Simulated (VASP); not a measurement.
OSZICAR of a VASP run on CsCl (CsCl type):

File OSZICAR:
```
       N       E                     dE             d eps       ncg     rms          rms(c)
DAV:   1     0.929104849782E+02    0.92910E+02   -0.75160E+03   480   0.118E+03
DAV:   2    -0.967115946597E+00   -0.93878E+02   -0.87189E+02   760   0.200E+02
DAV:   3    -0.578055213010E+01   -0.48134E+01   -0.47933E+01   604   0.503E+01
DAV:   4    -0.581965280603E+01   -0.39101E-01   -0.39086E-01   560   0.552E+00
DAV:   5    -0.582019234165E+01   -0.53954E-03   -0.53950E-03   608   0.629E-01    0.354E+00
DAV:   6    -0.549872805026E+01    0.32146E+00   -0.56349E-01   532   0.553E+00    0.222E+00
DAV:   7    -0.546488730759E+01    0.33841E-01   -0.21270E-01   604   0.316E+00    0.127E+00
DAV:   8    -0.546625540303E+01   -0.13681E-02   -0.17749E-02   564   0.106E+00    0.114E-01
DAV:   9    -0.546590123979E+01    0.35416E-03   -0.13776E-03   576   0.272E-01    0.644E-02
DAV:  10    -0.546596836795E+01   -0.67128E-04   -0.25361E-04   580   0.128E-01    0.207E-02
DAV:  11    -0.546597169692E+01   -0.33290E-05   -0.34472E-05   580   0.456E-02    0.899E-03
DAV:  12    -0.546597086415E+01    0.83277E-06   -0.37961E-06   576   0.168E-02
   1 F= 0.34769314E+01 E0= 0.34769314E+01  d E =0.347693E+01
       N       E                     dE             d eps       ncg     rms          rms(c)
DAV:   1    -0.747475309918E+01   -0.20088E+01   -0.90345E+01   500   0.750E+01    0.146E+01
DAV:   2    -0.432470426850E+01    0.31500E+01   -0.41718E+00   484   0.148E+01    0.497E+00
DAV:   3    -0.347431594237E+01    0.85039E+00   -0.21629E+00   500   0.101E+01    0.314E+00
DAV:   4    -0.345533583307E+01    0.18980E-01   -0.97150E-02   528   0.262E+00    0.779E-01
DAV:   5    -0.345315850475E+01    0.21773E-02   -0.28142E-02   536   0.125E+00    0.318E-01
DAV:   6    -0.345299217786E+01    0.16633E-03   -0.17715E-03   532   0.329E-01    0.131E-01
DAV:   7    -0.345301947336E+01   -0.27296E-04   -0.18735E-04   564   0.123E-01    0.345E-02
DAV:   8    -0.345301063762E+01    0.88357E-05   -0.17486E-05   540   0.379E-02    0.169E-02
DAV:   9    -0.345301148499E+01   -0.84738E-06   -0.10224E-06   468   0.995E-03
   2 F= 0.36900929E+01 E0= 0.36900929E+01  d E =0.213162E+00
       N       E                     dE             d eps       ncg     rms          rms(c)
DAV:   1    -0.632581514645E+01   -0.28728E+01   -0.30124E+01   488   0.383E+01    0.643E+00
DAV:   2    -0.516622786055E+01    0.11596E+01   -0.17220E+00   492   0.925E+00    0.274E+00
DAV:   3    -0.487133905950E+01    0.29489E+00   -0.80094E-01   496   0.602E+00    0.151E+00
DAV:   4    -0.486449077703E+01    0.68483E-02   -0.30778E-02   544   0.140E+00    0.423E-01
DAV:   5    -0.486429979770E+01    0.19098E-03   -0.49734E-03   532   0.529E-01    0.178E-01
DAV:   6    -0.486428555093E+01    0.14247E-04   -0.18499E-04   540   0.103E-01    0.112E-01
DAV:   7    -0.486428652363E+01   -0.97270E-06   -0.72858E-05   552   0.709E-02    0.214E-02
DAV:   8    -0.486428880883E+01   -0.22852E-05   -0.19757E-06   532   0.146E-02    0.586E-03
DAV:   9    -0.486428937282E+01   -0.56400E-06   -0.20870E-07   268   0.465E-03
   3 F= 0.33405900E+01 E0= 0.33405900E+01  d E =-.136341E+00
       N       E                     dE             d eps       ncg     rms          rms(c)
DAV:   1    -0.484189417689E+01    0.22395E-01   -0.13518E-02   504   0.844E-01    0.146E-01
DAV:   2    -0.484137771877E+01    0.51646E-03   -0.73742E-04   488   0.190E-01    0.560E-02
DAV:   3    -0.484125147092E+01    0.12625E-03   -0.34986E-04   504   0.125E-01    0.283E-02
DAV:   4    -0.484125228897E+01   -0.81805E-06   -0.15024E-05   548   0.309E-02    0.691E-03
DAV:   5    -0.484125298611E+01   -0.69714E-06   -0.22870E-06   388   0.117E-02
   4 F= 0.33404067E+01 E0= 0.33404067E+01  d E =-.136525E+00
```

### Question
Which electronic solver shows in the log?

### Answer
It is blocked Davidson (ALGO = Normal, or the opening steps of other solvers). The INCAR had ALGO = Normal.

### Question
Can the final energy be trusted as converged?

### Answer
Self-consistency was reached. It stopped with EDIFF = 1E-6, NELM = 100, NSW = 40 and EDIFFG = -0.02 after 4 ionic steps (PBE GGA, plane waves, VASP's PBE PAW potentials (set 64)). Energy and stress use the plane-wave basis of the starting cell.

The compound is CsCl in the CsCl type structure. This run relaxes it under an external pressure of 30 GPa. Symmetry was kept, so distortions that lower it aren't found.
